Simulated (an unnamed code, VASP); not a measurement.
# Te2Pt (1T-PtTe2 monolayer) in two plane-wave programs

Aim: how closely do two programs agree when they are given the same cell, functional and k mesh? Of the first pair: The structure shown is the start of the unnamed-code relaxation below; VASP solves that cell, so the two are compared at the walk's first step.

Method: plane waves, with VASP 6.6.1 beside it; PBE with D3(BJ), in the unnamed code.

### Step 1. Set-up

The cell holds 3 atoms: 2 Te and 1 Pt. Its edges and angles: a = 4.020 Å, b = 4.020 Å, c = 35.848 Å, α = 90.0°, β = 90.0°, γ = 120.0°. Vacuum lies along c.

### Step 2. The unnamed code: relaxation, PBE with D3(BJ)

The unnamed code runs on its default PAW (the set named soft_2) files.

The two programs are compared at the cell with which this relaxation starts, whose forces are those of its first step.

Input file input.yaml:

```yaml
crystal:
  lattice:
    - [4.02, 0.0, 0.0]
    - [-2.01, 3.4814221232, 0.0]
    - [0.0, 0.0, 35.8483267746]
  atoms:
    - { symbol: Te, position: [0.6666666667, 0.3333333333, 0.4658515893] }
    - { symbol: Pt, position: [0.0, 0.0, 0.5] }
    - { symbol: Te, position: [0.3333333333, 0.6666666667, 0.5341484107] }
  periodic: [true, true, false]
kpoints:
  mp_grid: { grid: [12, 12, 1] }
hamiltonian:
  xc: pbe
  dispersion: d3bj
scf:
  occupations: { method: fermi_dirac, width: 0.05 }
  convergence: { dr2_threshold: 1.0e-09 }
relax:
  f_tol: 0.004
  max_steps: 90
  cell: {}
output:
  write_potential: true
  write_density: true
  volumetric_format: npy
```

Launch:

```sh
dft run input.yaml --threads 2 --pin off --max-ram 3072MiB --backend cpu --events-out ev --progress --plain --runs-dir out
```

Numbers of over 12 decimals in the logs are rounded to 6 here.

Log:

```text
Warning: relax.cell: scf.convergence.dr2_threshold = 1e-9 eV is looser than the 1.93597299264e-10 eV advised for a relaxation that steers and ends on the stress (1e-10 eV for each atom of the cell: 3, times the square of relax.cell.stress_2d_tol = 0.05 N/m over 12.4 Å (the atoms' height at the walk's start and 5 Å past either face), 4.017e-2 GPa, over a crystal's default 0.05). What an SCF threshold leaves in a stress goes as its square root, and in the free energy as the threshold itself, and one threshold admits the most on a small cell: [figures from the program's tests cut] Set scf.convergence.dr2_threshold to 1.93597299264e-10 eV or tighter. [rest of the remark cut]
Engine: dft, x86_64-unknown-linux-gnu
Pseudopotentials: kind: paw
Pseudopotential: Te, paw, valence charge 16, recommended cutoff 420 eV (normal), Te.paw
Pseudopotential: Pt, paw, valence charge 18, recommended cutoff 420 eV (normal), Pt.paw
Functional definition: PBE
  parameter kappa = 0.804
  parameter beta = 0.066725
  exchange = pbe_x(kappa = kappa, mu = beta*pi^2/3)
  correlation = pbe_c(beta = beta)
Crystal: 3 atoms, lattice volume = 501.709 Å³
Basis set: ecut = 420 eV, 9863 PW (Γ), exchange–correlation on 54×54×480 points (8 copies of the dense FFT grid, shifted against one another)
Bands: 30, of which v1, the nominal top of the filled ones, is band 25 counted from 1 (24 counted from 0)
Symmetry: 12 space group operations
Space group: P-3m1 (ITA 164), of the structure as read, at distance tolerance 7.9e-5 Å
k-points: 19 of 144
Non-local potential: Te, projectors of the file, l = 0: 2, l = 1: 2, l = 2: 2, l = 3: 2
Non-local potential: Pt, projectors of the file, l = 0: 3, l = 1: 2, l = 2: 2, l = 3: 1
PAW form: soft (Blöchl's): semilocal exchange-correlation on the pseudo side does not see the compensation charge
PAW one-centre angular grid: Te, 590 points (default); XC on 64 Gauss nodes
PAW one-centre angular grid: Pt, 590 points (default); XC on 64 Gauss nodes
Initial density: superposition of atomic densities (neutral atoms: chi_scale 0, normalization atom), corrected by the library's trained network
Initial wavefunctions: pseudopotential atomic-orbital guess
Functional: x = pbe(κ = 0.804, μ = 0.219515), c = pbe(β = 0.066725)
SCF iter   1: F=—  HF=-26484.738646 eV  |F-HF|=—  |Δ(HF+E_count)|=         —  Δρ=1.19e-3  dr2=8.89e-3  ethr=1.77e-3  ⟨swp⟩=16.4  Hψ=4285  notcnv=0
preconditioner: auto → Resta (q_TF=auto, 1.858 Å⁻¹)  ε∞=1.8  [insulator: Δε(μ)=0.679 eV  Ē_g=8.804 eV  σ=0.050 eV  W_gap=1.00  n_scr=50 (ndim 8)  ℏωp=7.8 eV  f_vac=0.814  D(μ)=0.01/eV (n_scr^D=0)  ε∞_Penn≈1.8  vacuum switching on, ρ_ref=5.6e-3 e/Å³]
SCF iter   2: F=—  HF=-26484.732860 eV  |F-HF|=—  |Δ(HF+E_count)|=   5.79e-3  Δρ=5.15e-4  dr2=2.09e-3  ethr=1.78e-5  ⟨swp⟩=4.2  Hψ=1766  notcnv=0  defer=2
SCF iter   3: F=—  HF=-26484.733046 eV  |F-HF|=—  |Δ(HF+E_count)|=   1.86e-4  Δρ=3.62e-4  dr2=7.10e-4  ethr=4.18e-6  ⟨swp⟩=3.1  Hψ=1081  notcnv=0  defer=2
SCF iter   4: F=—  HF=-26484.733145 eV  |F-HF|=—  |Δ(HF+E_count)|=   9.93e-5  Δρ=1.53e-4  dr2=8.14e-5  ethr=1.42e-6  ⟨swp⟩=2.9  Hψ=906  notcnv=0  defer=2
SCF iter   5: F=—  HF=-26484.733217 eV  |F-HF|=—  |Δ(HF+E_count)|=   7.21e-5  Δρ=4.86e-5  dr2=9.70e-6  ethr=1.63e-7  ⟨swp⟩=3.4  Hψ=1106  notcnv=0  defer=2
SCF iter   6: F=—  HF=-26484.733226 eV  |F-HF|=—  |Δ(HF+E_count)|=   8.22e-6  Δρ=8.79e-6  dr2=2.68e-7  ethr=1.94e-8  ⟨swp⟩=3.2  Hψ=1122  notcnv=0  defer=2
SCF iter   7: F=—  HF=-26484.733286 eV  |F-HF|=—  |Δ(HF+E_count)|=   6.03e-5  Δρ=2.08e-6  dr2=2.30e-8  ethr=5.37e-10  ⟨swp⟩=3.8  Hψ=1392  notcnv=0  defer=2
SCF iter   8: F=-26484.733286 eV  HF=-26484.733286 eV  |F-HF|=1.12e-9  |Δ(HF+E_count)|=   1.03e-8  Δρ=4.39e-7  dr2=5.94e-10  ethr=2.00e-12  ⟨swp⟩=11.9  Hψ=5077  notcnv=0
SCF 1 converged in 8 iterations: F = -26484.733286 eV  dr2 = 5.94e-10
  greatest PAW one-centre occupation: 1.000 electrons in one spin orbital (limit 2), on the Pt atom at site 1 (counted from 0), in its partial waves of l = 0
relax step   1: F+E_penalty+E_count = -26484.73328590 eV  Δ(F+E_penalty+E_count) = +0.000e0 eV  max|allowed force component| = 1.957e0 eV/Å  Δτ_max = 0.0000 Å  P = +4.099 N/m  Ω = 501.709 Å³  fix = [c, alpha, beta]  reactions: c +0.000 N/m  (8 SCF iters, accepted)
[...]
relax step   5: F+E_penalty+E_count = -26485.04377892 eV  Δ(F+E_penalty+E_count) = -2.279e-3 eV  max|allowed force component| = 3.001e-3 eV/Å  Δτ_max = 0.0128 Å  P = +0.017 N/m  Ω = 490.131 Å³  energy of the carried Pulay correction = +4.701e-4 eV  fix = [c, alpha, beta]  reactions: c +0.000 N/m  (8 SCF iters, accepted)
[...]
relax step   6: F+E_penalty+E_count = -26485.04332197 eV  Δ(F+E_penalty+E_count) = +4.570e-4 eV  max|allowed force component| = 3.049e-3 eV/Å  Δτ_max = 0.0000 Å  P = +0.017 N/m  Ω = 490.131 Å³  fix = [c, alpha, beta]  reactions: c +0.000 N/m  stress off target by 1.70e-2 N/m on what of the cell is left free  SCF on the basis re-selected at this cell (its energy is not comparable with the rows above)  (5 SCF iters)
basis re-selected at this cell: Δ(F+E_penalty+E_count) = +4.570e-4 eV, ΔP = -0.000 N/m vs the last step (what re-selecting the basis moved, of the pressure what is left beyond the Pulay correction that the steps carried, after the strain that the cell walked since its last selection, with what the two solves' SCF thresholds leave and, on support functions, any second-order correction that the steps lacked; it is no m [...]
WARN: The input density's exchange-correlation potential varies sharply where the density is thin. Do not read a vacuum level from v_tot or v_xc, or from such a field of the output density. On a cell that repeats whose density bears no net charge and no dipole along the vacuum's axis use v_es (v_loc + v_h of the components); under efield.dipole_correction with no amplitude use v_es + v_field, which holds any external [...]
SCF converged after 5 iterations
Free energy (F): -26485.043322 eV
Harris-Foulkes:  -26485.043322 eV  (|F-HF|=4.37e-11)
Internal energy: -26485.043235 eV  (E = F + TS)
E sigma→0 (E₀):  -26485.043279 eV
Entropy (-TS):   -0.000087 eV (-0.029 meV/atom)
Fermi energy:    -4.355871 eV
--- Per-component energies (eV) ---
  E_band       = -1594.111320
  E_kinetic    = 999.512065
  E_local      = -129292.611518  (includes V_loc(G=0)·N_el)
  E_nonlocal   = -421.731904
  E_hartree    = 64340.861247
  E_xc         = -510.630413
  E_vxc        = -511.419077  (∫ρ·V_xc dr)
  E_paw        = -18779.246841  (= ΣΔE_a)
  E_vpaw       = -1049.585147  (= ΣTr[D̂ρ^β])
  E_aug_tail   = -0.000156  (compensation charges beyond the density's cutoff)
  E_ewald      = 57179.840880
  E_disp       = -1.036596  (pairwise vdW)
  E_smearing   = -0.000087  (= −TS)
  E_closure    = -0.000000  (closes the sum)
  Σ components = -26485.043322   (vs F -26485.043322, Δ=0.00e0)
--- Forces (eV/Å), atoms counted from 1 ---
  atom   1  Te     0.00000000     0.00000000    -0.00304872
  atom   2  Pt    -0.00000000     0.00000000     0.00000000
  atom   3  Te     0.00000000    -0.00000000     0.00304872
  max |Σ_I F_I| component: 2.89e-19 eV/Å
--- 2D stress c σ (N/m, compression-positive) ---
        0.016961       0.000000       0.000000
        0.000000       0.016961       0.000000
        0.000000       0.000000       0.000000
  P = ½ c Tr σ = 0.0170 N/m
--- Band table (eV; the first three rows and the last of 19) ---
  k-point 0: bands = [... 21 lower, -6.7120, -5.4643, -4.6677, -4.6677, -2.3189, -2.3189, -0.9225, -0.6310, ... 1 higher]
  k-point 1: bands = [... 21 lower, -6.8418, -5.3464, -4.9376, -4.7300, -2.8685, -2.4392, -0.7213, -0.4291, ... 1 higher]
  k-point 2: bands = [... 21 lower, -7.1883, -5.4577, -5.0863, -4.9629, -3.7202, -2.6338, -0.3220, -0.1455, ... 1 higher]
  k-point 18: bands = [... 21 lower, -7.8485, -7.3054, -6.3943, -6.3943, -3.6767, -3.6767, -0.3636, 1.8187, ... 1 higher]
  the weakly bound empty levels are not read free of the cell's end (no_gap_told)
--- Relaxed structure (5 steps of the walk, 5 accepted, 1 SCFs on fresh bases) ---
  F+E_penalty+E_count = -26485.04332197 eV   max|allowed force component| = 3.049e-3 eV/Å   (the final SCF, on the basis selected at the relaxed cell)
  cell:  # Å, volume = 490.1308 Å³
    - [3.973345, 0, 0]
    - [-1.986672, 3.441018, 0]
    - [0, 0, 35.8483267746]
  atoms:
    - { symbol: Te, position: [0.666667, 0.333333, 0.460722] }
    - { symbol: Pt, position: [0, 0, 0.5] }
    - { symbol: Te, position: [0.333333, 0.666667, 0.539278] }
```

Elapsed: 33 s, on 2 threads of Intel Xeon Platinum 8559C (Emerald Rapids), shared host; peak memory 0.84 GiB.

Reading the cycles: dr2 is the Hartree energy of the density residual (eV), the measure of convergence; HF is the Harris–Foulkes estimate of the energy, which meets the free energy F at convergence.

### Step 3. VASP: single point, PBE with D3(BJ), start cell, pair 1

The same cell, functional, mesh and smearing now go to VASP, with its own data sets.

Lines of VASP's logs that name or quote its potential files are left out.

Input file INCAR:

```
SYSTEM = Te2Pt
PREC = Accurate
ENCUT = 400
EDIFF = 1E-06
NELM = 120
ISMEAR = -1
SIGMA = 0.05
LREAL = .FALSE.
ALGO = Normal
GGA = PE
IVDW = 12
NBANDS = 17
LASPH = .TRUE.
LORBIT = 11
LWAVE = .FALSE.
LCHARG = .FALSE.
ISIF = 2
LDIPOL = .TRUE.
IDIPOL = 3
DIPOL = 0.5 0.5 0.5
LVHAR = .TRUE.
GGA_COMPAT = .FALSE.
EFERMI = MIDGAP
NELMDL = -8
```

Input file POSCAR:

```
Te2Pt
1.0
    4.0200000000      0.0000000000      0.0000000000
   -2.0100000000      3.4814220000      0.0000000000
    0.0000000000      0.0000000000     35.8483270000
Te Pt
2 1
Direct
    0.6666666667      0.3333333333      0.4658515863
    0.3333333333      0.6666666667      0.5341484137
    0.0000000000      0.0000000000      0.4999999861
```

Input file KPOINTS:

```
Automatic mesh
0
Gamma
12 12 1
0 0 0
```

The projector-augmented-wave data sets are Te and Pt (PBE family, release 64).

Launch:

```sh
mpirun -np 1 vasp_std
```

Log:

```text
[banner, memory and clock lines left out]
running    1 mpi-ranks, on    1 nodes
 distrk:  each k-point on    1 cores,    1 groups
 distr:  one band on    1 cores,    1 groups

 POSCAR found type information on POSCAR TePt
 POSCAR found :  2 types and       3 ions
 LDA part: xc-table for (Slater+PW92), standard interpolation
 POSCAR, INCAR and KPOINTS ok, starting setup
 FFT: planning ... GRIDC
 FFT: planning ... GRID_SOFT
 FFT: planning ... GRID
 WAVECAR not read
 entering main loop
       N       E                     dE             d eps       ncg     rms          rms(c)
DAV:   1     0.162800491150E+03    0.16280E+03   -0.53160E+03   646   0.696E+02
DAV:   2     0.863582901777E+01   -0.15416E+03   -0.14517E+03  1103   0.131E+02
DAV:   3    -0.132279143893E+02   -0.21864E+02   -0.21667E+02   839   0.642E+01
DAV:   4    -0.136593772290E+02   -0.43146E+00   -0.43054E+00   872   0.111E+01
DAV:   5    -0.136689671608E+02   -0.95899E-02   -0.95896E-02  1083   0.161E+00
DAV:   6    -0.136690559926E+02   -0.88832E-04   -0.88831E-04   921   0.122E-01
DAV:   7    -0.136690607969E+02   -0.48043E-05   -0.48041E-05  1082   0.231E-02
DAV:   8    -0.136690608994E+02   -0.10246E-06   -0.10272E-06   785   0.260E-03    0.138E+01
DAV:   9    -0.132976639063E+02    0.37140E+00   -0.26999E+00   714   0.139E+01    0.903E+00
DAV:  10    -0.132392998149E+02    0.58364E-01   -0.10172E+00   763   0.904E+00    0.319E+00
DAV:  11    -0.131702864855E+02    0.69013E-01   -0.14624E-01   808   0.370E+00    0.692E-01
DAV:  12    -0.131681459138E+02    0.21406E-02   -0.45250E-02   828   0.158E+00    0.311E-01
DAV:  13    -0.131682058993E+02   -0.59985E-04   -0.19025E-03   863   0.319E-01    0.380E-01
DAV:  14    -0.131683817922E+02   -0.17589E-03   -0.13893E-04   861   0.813E-02    0.105E-01
[...]
DAV:  18    -0.131682363300E+02   -0.15440E-04   -0.50951E-06   702   0.144E-02    0.744E-03
DAV:  19    -0.131682456743E+02   -0.93443E-05   -0.16980E-06   680   0.107E-02    0.506E-03
DAV:  20    -0.131682561817E+02   -0.10507E-04   -0.19488E-06   593   0.590E-03    0.918E-03
DAV:  21    -0.131682618018E+02   -0.56201E-05   -0.25430E-07   704   0.197E-03    0.312E-03
DAV:  22    -0.131682652488E+02   -0.34470E-05   -0.13696E-07   645   0.127E-03    0.381E-03
DAV:  23    -0.131682663445E+02   -0.10957E-05   -0.51828E-08   717   0.163E-03    0.746E-04
DAV:  24    -0.131682676274E+02   -0.12829E-05   -0.34565E-08   646   0.655E-04    0.743E-04
DAV:  25    -0.131682686270E+02   -0.99957E-06   -0.15924E-08   677   0.278E-04
   1 F= -.14208796E+02 E0= -.14208726E+02  d E =-.140470E-03
```

(Part 1 of 2 ends here.)

[Lines on the potential files, build, host, timing and source positions are cut from VASP's logs without a mark.]

[Logs are printed without paths, hosts, clocks, repeated set-up lines and the standing remarks that a program may print on its own settings, such as how far it seeks lower states.]

[Hosts, paths, dates, database ids (printed as entryN), source tags and the programs' standing remarks are cut or masked in the printed files.]

[VASP runs that did not converge can be left out without a line of their own.]
